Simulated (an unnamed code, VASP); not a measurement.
# VIBr (1T-VBrI bilayer, AB) in two plane-wave programs

Aim: how closely do two programs agree when they are given the same cell, functional and k mesh? The structure shown is the end of the unnamed-code relaxation below.

Main program and level: unnamed code; plane waves, with VASP 6.6.1 beside it; PBE with D3(BJ).

## 1. Starting point

The cell holds 6 atoms: 2 I, 2 V and 2 Br. Cell: a = 3.917 Å, b = 3.917 Å, c = 50.246 Å, α = 90.0°, β = 90.0°, γ = 120.0°. Vacuum lies along c.

## 2. The unnamed code: relaxation, PBE with D3(BJ)

The unnamed code runs on its default PAW (the set named soft_2) files.

This run makes the geometry at which the two programs are then compared.

input.yaml

```yaml
crystal:
  lattice:
    - [3.9076655, 0.0, 0.0]
    - [-1.95383275, 3.3841375925, 0.0]
    - [0.0, 0.0, 50.2457621734]
  atoms:
    - { symbol: I, position: [0.6666666667, 0.3333333333, 0.404014172] }
    - { symbol: V, position: [0.0, 0.0, 0.4391102492], spin: 1.0 }
    - { symbol: Br, position: [0.3333333333, 0.6666666667, 0.4676589641] }
    - { symbol: I, position: [0.0, 0.0, 0.5323410359] }
    - { symbol: V, position: [0.3333333333, 0.6666666667, 0.5674371131], spin: 1.0 }
    - { symbol: Br, position: [0.6666666667, 0.3333333333, 0.595985828] }
  periodic: [true, true, false]
magnetization:
  spin_polarized: true
kpoints:
  mp_grid: { grid: [12, 12, 1] }
hamiltonian:
  xc: pbe
  dispersion: d3bj
scf:
  occupations: { method: fermi_dirac, width: 0.05 }
  convergence: { dr2_threshold: 1.0e-09 }
relax:
  f_tol: 0.004
  max_steps: 90
  cell: {}
output:
  write_potential: true
  write_density: true
  volumetric_format: npy
```

Command:

```sh
$ dft run input.yaml --threads 4 --pin off --max-ram 6144MiB --backend cpu --events-out ev --progress --plain --runs-dir out
```

Numbers of over 12 decimals in the logs are rounded to 6 here.

Output:

```text
Warning: relax.cell: scf.convergence.dr2_threshold = 1e-9 eV is looser than the 1.55458146687e-10 eV advised for a relaxation that steers and ends on the stress (1e-10 eV for each atom of the cell: 6, times the square of relax.cell.stress_2d_tol = 0.05 N/m over 19.6 Å (the atoms' height at the walk's start and 5 Å past either face), 2.545e-2 GPa, over a crystal's default 0.05). What an SCF threshold leaves in a stress goes as its square root, and in the free energy as the threshold itself, and one threshold admits the most on a small cell: [figures from the program's tests cut] Set scf.convergence.dr2_threshold to 1.55458146687e-10 eV or tighter. [rest of the remark cut]
Engine: dft, aarch64-unknown-linux-gnu
Pseudopotentials: kind: paw
Pseudopotential: I, paw, valence charge 17, recommended cutoff 420 eV (normal), I.paw
Pseudopotential: V, paw, valence charge 13, recommended cutoff 420 eV (normal), V.paw
Pseudopotential: Br, paw, valence charge 7, recommended cutoff 420 eV (normal), Br.paw
Functional definition: PBE
  parameter kappa = 0.804
  parameter beta = 0.066725
  exchange = pbe_x(kappa = kappa, mu = beta*pi^2/3)
  correlation = pbe_c(beta = beta)
Crystal: 6 atoms, lattice volume = 664.454 Å³
Basis set: ecut = 420 eV, 13163 PW (Γ), exchange–correlation on 54×54×720 points (8 copies of the dense FFT grid, shifted against one another)
Bands: 46, of which v1, the nominal top of the filled ones, is band 37 counted from 1 (36 counted from 0)
Symmetry: 6 space group operations
Space group: P3m1 (ITA 156), of the structure as read, at distance tolerance 8.7e-5 Å
Magnetic group: BNS 156.49 (UNI 1279), of the structure as read, at distance tolerance 8.7e-5 Å
k-points: 19 of 144 (time reversal used)
Non-local potential: I, projectors of the file, l = 0: 2, l = 1: 2, l = 2: 2, l = 3: 2
Non-local potential: V, projectors of the file, l = 0: 3, l = 1: 2, l = 2: 3, l = 3: 1
Non-local potential: Br, projectors of the file, l = 0: 2, l = 1: 2, l = 2: 2
PAW form: soft (Blöchl's): semilocal exchange-correlation on the pseudo side does not see the compensation charge
PAW one-centre angular grid: I, 590 points (default); XC on 64 Gauss nodes
PAW one-centre angular grid: V, 590 points (default); XC on 64 Gauss nodes
PAW one-centre angular grid: Br, 110 points (default); XC on 64 Gauss nodes
Initial density: superposition of atomic densities (neutral atoms: chi_scale 0, normalization atom)
Starting moments: Σ|m| = 2 μB on 2 of 6 sites
Initial wavefunctions: pseudopotential atomic-orbital guess
Functional: x = pbe(κ = 0.804, μ = 0.219515), c = pbe(β = 0.066725)
iter 1 solved again at ethr=2.03e-3 eV; its pass at ethr=3.10e-3 eV (dr2=1.50e0 eV) is discarded
SCF iter   1: F=—  HF=-26419.283637 eV  |F-HF|=—  |Δ(HF+E_count)|=         —  Δρ=1.29e-2 (↑1.29e-2 ↓5.60e-3)  dr2=1.51e0  dr2_m=2.69e-1  M=2.695 μB ∫|m|=2.708 μB  β_m=0.30  ethr=2.03e-3  ⟨swp⟩=1.3  Hψ=13784  notcnv=0
Mixer restart at iter 1: flushing history
preconditioner: auto → LDOS  [metal: Δε(μ)=0.008 eV  Ē_g=6.362 eV  σ=0.050 eV  W_gap=0.04  n_scr=60 (ndim 8)  ℏωp=8.4 eV  f_vac=0.731  D(μ)=14.95/eV (n_scr^D=110)]
spin=Collinear: LDOS preconditioning applied to the charge; magnetization (m = ρ↑ − ρ↓) channel mixes plain (no charge-response kernel on spin).
SCF iter   2: F=—  HF=-26419.903918 eV  |F-HF|=—  |Δ(HF+E_count)|=   6.20e-1  Δρ=1.03e-2 (↑1.03e-2 ↓5.76e-3)  dr2=4.78e-1  dr2_m=2.72e-1  M=3.030 μB ∫|m|=3.040 μB  β_m=0.64  ethr=2.03e-3  ⟨swp⟩=3.6  Hψ=2519  notcnv=0
SCF iter   3: F=—  HF=-26420.919315 eV  |F-HF|=—  |Δ(HF+E_count)|=    1.02e0  Δρ=9.88e-3 (↑9.70e-3 ↓9.88e-3)  dr2=4.42e-2  dr2_m=5.78e-1  M=4.655 μB ∫|m|=4.669 μB  β_m=0.82  ethr=6.45e-4  ⟨swp⟩=5.3  Hψ=4349  notcnv=0
SCF iter   4: F=—  HF=-26422.804606 eV  |F-HF|=—  |Δ(HF+E_count)|=         —  Δρ=1.57e-2 (↑1.57e-2 ↓1.40e-2)  dr2=4.12e-2  dr2_m=1.34e0  M=6.000 μB ∫|m|=6.149 μB  β_m=1.00  ethr=5.97e-5  ⟨swp⟩=3.6  Hψ=4211  notcnv=0  κ⁻¹=5.7e-3(r=2)
SCF iter   5: F=—  HF=-26422.915981 eV  |F-HF|=—  |Δ(HF+E_count)|=   1.11e-1  Δρ=2.10e-2 (↑2.10e-2 ↓1.60e-2)  dr2=6.32e-1  dr2_m=2.05e0  M=6.000 μB ∫|m|=6.227 μB  β_m=0.82  ethr=6.76e-5  ⟨swp⟩=6.6  Hψ=5140  notcnv=0  defer=7
SCF iter   6: F=—  HF=-26422.625736 eV  |F-HF|=—  |Δ(HF+E_count)|=   2.90e-1  Δρ=1.58e-2 (↑1.58e-2 ↓1.45e-2)  dr2=2.01e-1  dr2_m=1.39e0  M=6.000 μB ∫|m|=6.249 μB  β_m=0.51  ethr=6.76e-5  ⟨swp⟩=5.2  Hψ=5580  notcnv=0  defer=40
[...]
Mixer restart at iter 10: flushing history
SCF iter  11: F=—  HF=-26422.548784 eV  |F-HF|=—  |Δ(HF+E_count)|=         —  Δρ=1.27e-6 (↑1.27e-6 ↓1.12e-6)  dr2=1.28e-8  dr2_m=4.25e-10  M=6.000 μB ∫|m|=6.358 μB  β_m=0.80  ethr=1.58e-10  ⟨swp⟩=13.2  Hψ=7112  notcnv=0  defer=4
SCF iter  12: F=—  HF=-26422.548819 eV  |F-HF|=—  |Δ(HF+E_count)|=   3.52e-5  Δρ=6.35e-7 (↑6.35e-7 ↓3.62e-7)  dr2=1.97e-8  dr2_m=2.80e-10  M=6.000 μB ∫|m|=6.358 μB  β_m=0.80  ethr=1.73e-11  ⟨swp⟩=4.0  Hψ=4275  notcnv=0  defer=6
SCF iter  13: F=—  HF=-26422.548821 eV  |F-HF|=—  |Δ(HF+E_count)|=   2.19e-6  Δρ=1.54e-7 (↑1.54e-7 ↓1.23e-7)  dr2=6.58e-10  dr2_m=1.11e-11  M=6.000 μB ∫|m|=6.358 μB  β_m=0.76  ethr=1.73e-11  ⟨swp⟩=3.4  Hψ=3213  notcnv=0  defer=6
SCF iter  14: F=-26422.548823 eV  HF=-26422.548822 eV  |F-HF|=2.75e-7  |Δ(HF+E_count)|=   1.02e-6  Δρ=9.65e-8 (↑9.65e-8 ↓4.66e-8)  dr2=1.43e-10  dr2_m=9.17e-12  M=6.000 μB ∫|m|=6.358 μB  ethr=1.00e-12  ⟨swp⟩=16.7  Hψ=13414  notcnv=0
SCF 7 converged in 14 iterations: F = -26422.548823 eV  dr2 = 1.43e-10
relax step   7: F+E_penalty+E_count = -26422.54882272 eV  Δ(F+E_penalty+E_count) = -1.146e-4 eV  max|allowed force component| = 5.614e-4 eV/Å  Δτ_max = 0.0000 Å  P = +0.008 N/m  Ω = 667.627 Å³  fix = [c, alpha, beta]  reactions: c +0.000 N/m  stress off target by 8.47e-3 N/m on what of the cell is left free  SCF on the basis re-selected at this cell (its energy is not comparable with the rows above)  (14 SCF iters)
basis re-selected at this cell: Δ(F+E_penalty+E_count) = -1.146e-4 eV, ΔP = +0.000 N/m vs the last step (what re-selecting the basis moved, of the pressure what is left beyond the Pulay correction that the steps carried, after the strain that the cell walked since its last selection, with what the two solves' SCF thresholds leave and, on support functions, any second-order correction that the steps lacked; it is no m [...]
WARN: The output density's exchange-correlation potential varies sharply where the density is thin. Do not read a vacuum level from v_tot or v_xc, or from such a field of the output density. On a cell that repeats whose density bears no net charge and no dipole along the vacuum's axis use v_es (v_loc + v_h of the components); under efield.dipole_correction with no amplitude use v_es + v_field, which holds any externa [...]
SCF converged after 14 iterations
Magnetization: 6.0000 μB (40.0000 up, 34.0000 down)
Absolute magnetization: 6.3614 μB (∫|ρ↑−ρ↓|, with the PAW one-centre terms)
Spin contamination: 0.0449 ħ² per cell (⟨S²⟩ above its minimum at these occupations)
Per-site moments (μB) at R_I (Å): [(-0.031382, 1.152865), (2.546174, 1.094701), (-0.014785, 1.094701), (-0.031844, 1.150901), (2.549133, 1.097436), (-0.014247, 1.097436)]
Free energy (F): -26422.548823 eV
Harris-Foulkes:  -26422.548822 eV  (|F-HF|=2.75e-7)
Internal energy: -26422.548769 eV  (E = F + TS)
E sigma→0 (E₀):  -26422.548796 eV
Entropy (-TS):   -0.000054 eV (-0.009 meV/atom)
Fermi energy:    -3.840820 eV
--- Per-component energies (eV) ---
  E_band       = -2159.224069
  E_kinetic    = 1314.583975
  E_local      = -329621.571828  (includes V_loc(G=0)·N_el)
  E_nonlocal   = -117.218089
  E_hartree    = 164161.086394
  E_xc         = -1042.392903
  E_vxc        = -790.200607  (∫ρ·V_xc dr)
  E_paw        = -16361.736988  (= ΣΔE_a)
  E_vpaw       = -1266.991917  (= ΣTr[D̂ρ^β])
  E_aug_tail   = 0.000539  (compensation charges beyond the density's cutoff)
  E_ewald      = 155246.469150
  E_disp       = -1.769020  (pairwise vdW)
  E_smearing   = -0.000054  (= −TS)
  E_closure    = 0.000000  (closes the sum)
  Σ components = -26422.548823   (vs F -26422.548823, Δ=0.00e0)
--- Forces (eV/Å), atoms counted from 1 ---
  atom   1  I     -0.00000000    -0.00000000     0.00022249
  atom   2  V      0.00000000     0.00000000    -0.00036986
  atom   3  Br     0.00000000     0.00000000     0.00053874
  atom   4  I     -0.00000000    -0.00000000    -0.00056184
  atom   5  V      0.00000000     0.00000000     0.00017472
  atom   6  Br     0.00000000     0.00000000    -0.00000676
  max |Σ_I F_I| component: 2.50e-6 eV/Å
--- 2D stress c σ (N/m, compression-positive) ---
        0.008465       0.000000       0.000000
        0.000000       0.008465       0.000000
        0.000000       0.000000       0.000000
  P = ½ c Tr σ = 0.0085 N/m
--- Band table (eV; the first three rows and the last of 38) ---
  k-point 0 ↑: bands = [... 33 lower, -6.2807, -5.2446, -5.2446, -4.9796, -4.9032, -4.9032, -4.6466, -2.9398, ... 5 higher]
  k-point 1 ↑: bands = [... 33 lower, -6.4061, -5.2187, -5.1496, -4.8910, -4.8720, -4.8087, -4.5519, -3.1375, ... 5 higher]
  k-point 2 ↑: bands = [... 33 lower, -6.6772, -5.2608, -4.9737, -4.9199, -4.7365, -4.6333, -4.3955, -3.3767, ... 5 higher]
  k-point 18 ↓: bands = [... 33 lower, -7.4537, -2.3542, -2.1870, -2.1693, -2.0285, -1.9543, -1.9238, -1.8241, ... 5 higher]
  the weakly bound empty levels are not read free of the cell's end (no_gap_told)
--- Relaxed structure (6 steps of the walk, 6 accepted, 1 SCFs on fresh bases) ---
  F+E_penalty+E_count = -26422.54882272 eV   max|allowed force component| = 5.614e-4 eV/Å   (the final SCF, on the basis selected at the relaxed cell)
  cell:  # Å, volume = 667.6272 Å³
    - [3.916986, 0.0, 0]
    - [-1.958493, 3.392209, 0]
    - [0, 0, 50.2457621734]
  atoms:
    - { symbol: I, position: [0.666667, 0.333333, 0.406926] }
    - { symbol: V, position: [0, 0, 0.439609] }
    - { symbol: Br, position: [0.333333, 0.666667, 0.467247] }
    - { symbol: I, position: [0, 0, 0.533277] }
    - { symbol: V, position: [0.333333, 0.666667, 0.565799] }
    - { symbol: Br, position: [0.666667, 0.333333, 0.593689] }
```

It took 5.7 min on 4 threads of Arm Neoverse V1, shared host; peak memory 1.9 GiB.

(Continued in part 2 of 2.)

[Lines on the potential files, build, host, timing and source positions are cut from VASP's logs without a mark.]

[Logs are printed without paths, hosts, clocks, repeated set-up lines and the standing remarks that a program may print on its own settings, such as how far it seeks lower states.]

[Hosts, paths, dates, database ids (printed as entryN), source tags and the programs' standing remarks are cut or masked in the printed files.]

[VASP runs that did not converge can be left out without a line of their own.]
